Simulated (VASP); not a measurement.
# CdBr2 (P-1) in VASP: single point with r2SCAN

Aim: the single point of CdBr2 with r2SCAN.

Program: VASP 6.6.1. These are calculated values, not measurements. Logs are shortened: lines on timing, memory, paths and dates and some standing lists are left out, and cuts for length are marked.

## Step 1: The structure

The typed cell holds 6 atoms: a = 6.953 Å, b = 4.017 Å, c = 6.953 Å, α = 90.01°, β = 70.46°, γ = 90.01°.

The cell was built by a generator and needn't be a form met in nature.

## Step 2: Single point, r2SCAN

Contents of POSCAR:

```
CdBr2
1.0
    6.0218717575      3.4759192997      0.0057517272
   -2.0088312258      3.4786043306     -0.0005186246
    2.0093192407      1.1599633497      6.5548808010
Cd Br
2 4
Direct
    0.9994866967      0.0089346936      1.0027336563
    0.4994584806      0.5088465232      1.0028664235
    0.2457698849      0.5088924756      0.7647565878
    0.7456974393      0.0088403900      0.7647766782
    0.2531781653      0.0088942581      0.2408481021
    0.7532313332      0.5089396594      0.2408185521
```

Contents of INCAR.step1:

```
  PREC = Accurate
  ENCUT = 520
  ISMEAR = 0
  SIGMA = 0.0684
  LREAL = F
  LASPH = T
  NELM = 100
  NBANDS = 35
  GGA = PE
  ALGO = Normal
  EDIFF = 1E-4
  LWAVE = T
  LCHARG = F
```

Contents of INCAR.step2:

```
  PREC = Accurate
  ENCUT = 520
  EDIFF = 1E-6
  ISMEAR = 0
  SIGMA = 0.0684
  LREAL = F
  LASPH = T
  NELM = 100
  ALGO = Normal
  ISIF = 2
  LWAVE = F
  LCHARG = F
  METAGGA = R2SCAN
  LMIXTAU = T
  NBANDS = 35
  ISTART = 1
```

Contents of KPOINTS:

```
Automatic mesh
0
Gamma
  3 5 3
  0 0 0.5
```

Potentials or basis: VASP PAW PBE potentials, release 64 (Cd, Br).

Started as:

```
$ cat potpaw_PBE.64/Cd/POTCAR potpaw_PBE.64/Br/POTCAR > POTCAR
$ cp INCAR.step1 INCAR
$ mpirun -np 1 vasp_std > vasp.out
$ cp INCAR.step2 INCAR
$ mpirun -np 1 vasp_std > vasp.out
```

OUTCAR:

```text
PREC = Accurate
   ENCUT = 520
   EDIFF = 1E-6
   ISMEAR = 0
   LREAL = F
   LASPH = T
   NELM = 100
   ISIF = 2
   METAGGA = R2SCAN
   ISTART = 1

 ion  position               nearest neighbor table
   1  0.999  0.009  0.003-   4 2.79   5 2.79   3 2.79   6 2.79   3 2.79   6 2.79
   2  0.499  0.509  0.003-   6 2.79   3 2.79   5 2.79   4 2.79   5 2.79   4 2.79
   3  0.246  0.509  0.765-   2 2.79   1 2.79   1 2.79
   4  0.746  0.009  0.765-   1 2.79   2 2.79   2 2.79
   5  0.253  0.009  0.241-   1 2.79   2 2.79   2 2.79
   6  0.753  0.509  0.241-   2 2.79   1 2.79   1 2.79

  LATTYP: Found a triclinic cell.
 ALAT       =     8.0307058801
 B/A-ratio  =     0.5002020303
 C/A-ratio  =     0.9989379467
 COS(alpha) =     0.0000263726
 COS(beta)  =     0.4994483764
 COS(gamma) =     0.5003749759

  Lattice vectors:

 A1 = (   8.0307029833,  -0.0026850309,   0.0062703518)
 A2 = (   2.0088312258,  -3.4786043306,   0.0005186246)
 A3 = (   4.0125525168,   2.3159559500,  -6.5491290738)

Analysis of symmetry for initial positions (statically):
=====================================================================
 Subroutine PRICEL returns:
 Original cell was already a primitive cell.

 Routine SETGRP: Setting up the symmetry group for a
 triclinic supercell.

 Subroutine GETGRP returns: Found  1 space group operations
 (whereof  1 operations were pure point group operations)
 out of a pool of  2 trial point group operations.

The static configuration has the point symmetry C_1 .

Analysis of symmetry for dynamics (positions and initial velocities):
=====================================================================
 Subroutine PRICEL returns:
 Original cell was already a primitive cell.

 Routine SETGRP: Setting up the symmetry group for a
 triclinic supercell.

 Subroutine GETGRP returns: Found  1 space group operations
 (whereof  1 operations were pure point group operations)
 out of a pool of  2 trial point group operations.

The dynamic configuration has the point symmetry C_1 .

 Subroutine INISYM returns: Found  1 space group operations
 (whereof  1 operations are pure point group operations),
 and found     1 'primitive' translations

----------------------------------------------------------------------------------------

                                     Primitive cell

  volume of cell :     183.0258

  direct lattice vectors                    reciprocal lattice vectors
     6.021871757  3.475919300  0.005751727     0.124585911  0.071938524 -0.050920670
    -2.008831226  3.478604331 -0.000518625    -0.124450010  0.215603978 -0.000005021
     2.009319241  1.159963350  6.554880801    -0.000119167 -0.000046065  0.152602757

  length of vectors
     6.953055985  4.016975386  6.953369047     0.152609682  0.248943528  0.152602810

  position of ions in fractional coordinates (direct lattice)
     0.999486697  0.008934694  0.002733656
     0.499458481  0.508846523  0.002866424
     0.245769885  0.508892476  0.764756588
     0.745697439  0.008840390  0.764776678
     0.253178165  0.008894258  0.240848102
     0.753231333  0.508939659  0.240818552

  ion indices of the primitive-cell ions
   primitive index   ion index
                 1           1
                 2           2
                 3           3
                 4           4
                 5           5
                 6           6

----------------------------------------------------------------------------------------

 KPOINTS: Automatic mesh

Automatic generation of k-mesh.
 Grid dimensions read from file:
 generate k-points for:    3    5    3

 Generating k-lattice:

  Cartesian coordinates                     Fractional coordinates (reciprocal lattice)
     0.041528637  0.023979508 -0.016973557     0.333333333  0.000000000  0.000000000
    -0.024890002  0.043120796 -0.000001004    -0.000000000  0.200000000 -0.000000000
    -0.000039722 -0.000015355  0.050867586     0.000000000 -0.000000000  0.333333333

  Length of vectors
     0.050869894  0.049788706  0.050867603

  Shift w.r.t. Gamma in fractional coordinates (k-lattice)
     0.000000000  0.000000000  0.500000000

 -----------------------------------------------------------------------------
|                                                                             |
|           W    W    AA    RRRRR   N    N  II  N    N   GGGG   !!!           |
|           W    W   A  A   R    R  NN   N  II  NN   N  G    G  !!!           |
|           W    W  A    A  R    R  N N  N  II  N N  N  G       !!!           |
|           W WW W  AAAAAA  RRRRR   N  N N  II  N  N N  G  GGG   !            |
|           WW  WW  A    A  R   R   N   NN  II  N   NN  G    G                |
|           W    W  A    A  R    R  N    N  II  N    N   GGGG   !!!           |
|                                                                             |
|     Your reciprocal lattice and k-lattice belong to different lattice       |
|     classes:                                                                |
|                                                                             |
|        The reciprocal lattice is base-centered monoclinic,                  |
|        whereas your k-lattice is triclinic.                                 |
|                                                                             |
|     Results are often still useful ...                                      |
|                                                                             |
 -----------------------------------------------------------------------------

 Subroutine IBZKPT returns following result:
 ===========================================

 Found     46 irreducible k-points:

 Following reciprocal coordinates:
            Coordinates               Weight
  0.000000 -0.000000  0.166667      2.000000
 -0.166667  0.000000  0.000000      2.000000
  0.333333 -0.000000  0.166667      2.000000
 -0.166667  0.000000 -0.333333      2.000000
 -0.333333  0.000000  0.166667      2.000000
 -0.166667  0.000000  0.333333      2.000000
[... 16 lines left out ...]
 -0.333333 -0.400000  0.166667      2.000000
 -0.166667  0.400000  0.333333      2.000000
 [... further k-points ...]
   k-points           NKPTS =     46   k-points in BZ     NKDIM =     46   number of bands    NBANDS=     35
   number of dos      NEDOS =    301   number of ions     NIONS =      6
   total plane-waves  NPLWV =  87480
   dimension x,y,z NGX =    54 NGY =   30 NGZ =   54
   dimension x,y,z NGXF=   108 NGYF=   60 NGZF=  108
   ions per type =               2   4
   NGX,Y,Z   is equivalent  to a cutoff of  12.91, 12.42, 12.91 a.u.
   NGXF,Y,Z  is equivalent  to a cutoff of  25.82, 24.83, 25.82 a.u.
 SYSTEM =  unknown system
   PREC   = accura    normal or accurate (medium, high low for compatibility)
   ISTART =      1    job   : 0-new  1-cont  2-samecut
   ICHARG =      0    charge: 1-file 2-atom 10-const
   ISPIN  =      1    spin polarized calculation?
   LNONCOLLINEAR =      F non collinear calculations
   LSORBIT =      F    spin-orbit coupling
   LASPH  =      T    aspherical Exc in radial PAW
   ENCUT  =  520.0 eV  38.22 Ry    6.18 a.u.  12.93  7.47 12.93*2*pi/ulx,y,z
   NELM   =    100;   NELMIN=  2; NELMDL=  0     # of ELM steps
   EDIFF  = 0.1E-05   stopping-criterion for ELM
   LREAL  =      F    real-space projection
[... 7 lines left out ...]
   TEBEG  =    0.0;   TEEND  =   0.0 temperature during run
   PSTRESS=    0.0 pullay stress
   NELECT =      52.0000    total number of electrons
   NUPDOWN=      -1.0000    fix difference up-down
   EMIN   =  10.00;   EMAX   =-10.00  energy-range for DOS
   EFERMI =   0.00;   METHOD = LEGACY
   ISMEAR =     0;   SIGMA  =   0.07  broadening in eV -4-tet -1-fermi 0-gaus
   EFERMI_NEDOS =   21; number of points for ismear=-14 and -15
   IALGO  =     38    algorithm
   IMIX   =      4    mixing-type and parameters
     AMIX     =   0.40;   BMIX     =  1.00
     AMIX_MAG =   1.60;   BMIX_MAG =  1.00
  volume/ion in A,a.u.               =      30.50       205.85
  Fermi-wavevector in a.u.,A,eV,Ry     =   1.076230  2.033780 15.759239  1.158271
  Thomas-Fermi vector in A             =   2.212109
   LORBIT       =      0    0 simple, 1 ext, 2 COOP (PROOUT), +10 PAW based schemes
   METAGGA = R2SCAN    functional components
   LHFCALC =     F    Hartree Fock is set to
   AEXX    =    0.0000 exact exchange contribution
   IVDW    =     0    specifies the selected vdW correction
   LEPSILON=     F    determine dielectric tensor
   LRPA    =     F    only Hartree local field effects (RPA)
 non-spin polarized calculation
 Gauss-broadening in eV      SIGMA  =   0.07
  energy-cutoff  :      520.00
  volume of cell :      183.03
 maximum number of plane-waves:      4954
 NGX is ok and might be reduce to    54
   NGX = 25   NGY = 15   NGZ = 25

 number of electron      52.0000004 magnetization

 Free energy of the ion-electron system (eV)
  ---------------------------------------------------
  ext. energy  EPLUGINS =         0.00000000
  ---------------------------------------------------
  free energy    TOTEN  =       -99.57209764 eV

  energy without entropy =      -99.57209764  energy(sigma->0) =      -99.57209764

 E-fermi :  -0.6999     XC(G=0):  -8.8617

 val. band max:       -1.0379785902   @ k =   0.0000  -0.0000   0.5000
 cond. band min:       2.7178020297   @ k =   0.0000  -0.0000   0.1667
 fundamental gap:      3.7557806199
 Fermi energy:        -0.6999453641

 k-point     1 :       0.0000   -0.0000    0.1667
  band No.  band energies     occupation
      1     -15.1358      2.00000
      2     -14.6458      2.00000
      3     -14.6310      2.00000
      4     -14.6184      2.00000
      5      -8.1290      2.00000
      6      -8.1287      2.00000
[... 27 lines left out ...]
     34       8.0804      0.00000
     35       8.2586      0.00000

 k-point     2 :      -0.1667    0.0000    0.0000
  band No.  band energies     occupation
      1     -15.1250      2.00000
      2     -14.6920      2.00000
      3     -14.6087      2.00000
      4     -14.6067      2.00000
      5      -8.1198      2.00000
      6      -8.1120      2.00000
[... 27 lines left out ...]
     34       8.2018      0.00000
     35       8.3995      0.00000

 k-point     3 :       0.3333   -0.0000    0.1667
  band No.  band energies     occupation
      1     -15.0476      2.00000
      2     -14.7660      2.00000
      3     -14.6333      2.00000
      4     -14.5978      2.00000
      5      -8.0970      2.00000
      6      -8.0679      2.00000
[... 27 lines left out ...]
     34       8.2924      0.00000
     35       8.3230      0.00000

 k-point     4 :      -0.1667    0.0000   -0.3333
  band No.  band energies     occupation
      1     -15.0803      2.00000
      2     -14.6803      2.00000
      3     -14.6607      2.00000
      4     -14.6207      2.00000
      5      -8.1192      2.00000
      6      -8.1140      2.00000
[... 27 lines left out ...]
     34       7.8734      0.00000
     35       8.4408      0.00000

 k-point     5 :      -0.3333    0.0000    0.1667
  band No.  band energies     occupation
      1     -15.0055      2.00000
      2     -14.8139      2.00000
      3     -14.6470      2.00000
      4     -14.5834      2.00000
      5      -8.0963      2.00000
      6      -8.0692      2.00000
[... 638 lines left out ...]
 k-point    22 :      -0.1667    0.4000   -0.3333
  band No.  band energies     occupation
      1     -14.7561      2.00000
      2     -14.6212      2.00000
      3     -14.6077      2.00000
      4     -14.5983      2.00000
      5      -8.0501      2.00000
      6      -7.9892      2.00000
[... 27 lines left out ...]
     34       8.3269      0.00000
     35       8.4768      0.00000

 k-point    23 :      -0.3333   -0.4000    0.1667
  band No.  band energies     occupation
      1     -14.7269      2.00000
      2     -14.6529      2.00000
      3     -14.6063      2.00000
      4     -14.5978      2.00000
      5      -8.0609      2.00000
      6      -8.0349      2.00000
[... 27 lines left out ...]
     34       8.2355      0.00000
     35       8.4977      0.00000

 k-point    24 :      -0.1667    0.4000    0.3333
  band No.  band energies     occupation
      1     -14.7396      2.00000
      2     -14.6247      2.00000
      3     -14.6165      2.00000
      4     -14.6034      2.00000
      5      -8.0489      2.00000
      6      -7.9895      2.00000
[... 27 lines left out ...]
     34       8.2091      0.00000
     35       8.2667      0.00000

 [... further k-points ...]

------------------------ aborting loop because EDIFF is reached ----------------------------------------

  FORCE on cell =-STRESS in cart. coord.  units (eV):
  Direction    XX          YY          ZZ          XY          YZ          ZX
  --------------------------------------------------------------------------------------
  -------------------------------------------------------------------------------------
  Total        0.2465268      0.2492002      0.2072939      0.0046393     -0.0015529     -0.0040061
  in kB        2.1580541      2.1814564      1.8146158      0.0406116     -0.0135940     -0.0350689
  external PRESSURE =       2.0513754 kB  Pullay stress =       0.0000000 kB

 VOLUME and BASIS-vectors are now :
 -----------------------------------------------------------------------------
  energy-cutoff  :      520.00
  volume of cell :      183.03
      direct lattice vectors                 reciprocal lattice vectors
     6.021871757  3.475919300  0.005751727     0.124585911  0.071938524 -0.050920670
    -2.008831226  3.478604331 -0.000518625    -0.124450010  0.215603978 -0.000005021
     2.009319241  1.159963350  6.554880801    -0.000119167 -0.000046065  0.152602757

 POSITION                                       TOTAL-FORCE (eV/Angst)
 -----------------------------------------------------------------------------------
      6.00633      3.50839      0.02366        -0.000022     -0.000396     -0.000126
      1.99125      3.50948      0.02140        -0.000540     -0.000090     -0.000971
      1.99436      3.51160      5.01404         0.000202      0.000048     -0.031803
      6.00942      3.50985      5.01730         0.000535      0.000357     -0.031757
      1.99068      1.19034      1.58018        -0.000248     -0.000017      0.032332
      3.99737      4.66791      1.58261         0.000074      0.000099      0.032325
 -----------------------------------------------------------------------------------
    total drift:                               -0.003756     -0.001610      0.001015

  FREE ENERGIE OF THE ION-ELECTRON SYSTEM (eV)
  ---------------------------------------------------
  free  energy   TOTEN  =       -99.5720976379 eV

  energy  without entropy=      -99.5720976379  energy(sigma->0) =      -99.57209764
```

Wall time 9.4 min (1 thread of Intel Xeon Platinum 8488C (Sapphire Rapids), shared host); peak memory 0.46 GiB.

What came out:

* Free energy: -99.5721 eV
* Pressure: 0.2 GPa
* Largest force: 0.032 eV/Å
* Band gap on the k mesh: 3.76 eV

Forces on the atoms (eV/Å):
```
Cd   0.000  0.000  0.000
Cd  -0.001  0.000 -0.001
Br   0.000  0.000 -0.032
Br   0.001  0.000 -0.032
Br   0.000  0.000  0.032
Br   0.000  0.000  0.032
```

Levels at points of the mesh, in eV from the valence-band top:
| k point | band 24 | band 25 | band 26 | band 27 | band 28 | band 29 |
| --- | --- | --- | --- | --- | --- | --- |
| (0.00, 0.00, 0.50) | -0.23 | 0.00 | 0.00 | 4.50 | 4.58 | 6.05 |
| (0.50, 0.00, 0.00) | -0.11 | -0.07 | -0.07 | 4.73 | 4.73 | 6.62 |

Caveat: the PAW data sets were made with another functional, which shifts forces and pressure a little.
